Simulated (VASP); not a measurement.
A run of VASP 6.6.1 is set up as follows.

The input INCAR:

```
PREC = Accurate ; ENCUT = 520
EDIFF = 1E-6 ; ISMEAR = -1
SIGMA = 0.05 ; LREAL = F
LASPH = T ; NELM = 80
ALGO = Normal ; ISIF = 2
LWAVE = F ; LCHARG = T
METAGGA = R2SCAN ; LMIXTAU = T
LUSE_VDW = T ; IVDW_NL = 2
BPARAM = 11.95 ; CPARAM = 0.0093
LELF = T ; LVHAR = T
LVACPOTAV = T
```

Contents of KPOINTS:

```
regular mesh
0
Gamma
  12 12 1
```

POSCAR

```
Cu5C2
1.0
    2.5560000000      0.0000000000      0.0000000000
   -1.2780000000      2.2135609321      0.0000000000
    0.0000000000      0.0000000000     24.5980000000
Cu C
5 2
Direct
    0.0000000000      0.0000000000      0.2642491259
    0.3333333333      0.6666666667      0.3490934222
    0.6666666667      0.3333333333      0.4339377185
    0.0000000000      0.0000000000      0.5187820148
    0.3333333333      0.6666666667      0.6036263111
    0.3333333333      0.6666666667      0.7357508741
    0.6666666667      0.3333333333      0.7357508741
```

Potentials or basis: VASP PAW PBE potentials, release 64 (Cu, C).

Launch:

```console
$ cat potpaw_PBE.64/Cu/POTCAR potpaw_PBE.64/C/POTCAR > POTCAR
$ mpirun -np 1 vasp_std > vasp.out
```

**Question.** What does it give for the largest force?

**Answer.** 0.329 eV/Å.

**Question.** Estimate the band gap on the k mesh.

**Answer.** None (metal or under the smearing width).

Forces in eV/Å, atoms in the order of the input:
```
Cu   0.000  0.000  0.267
Cu   0.000  0.000  0.005
Cu   0.000  0.000  0.006
Cu   0.000  0.000  0.044
Cu   0.000  0.000 -0.329
C    0.000  0.000 -0.015
C    0.000  0.000  0.021
```

Caveat: the PAW data sets were made with another functional, which shifts forces and pressure a little.

The VASP run behind this (7 atoms in its input) took 33 min of wall time on one MPI rank of Intel Xeon Platinum 8259CL (Skylake/Cascade Lake). The host was shared, so the time is rough.
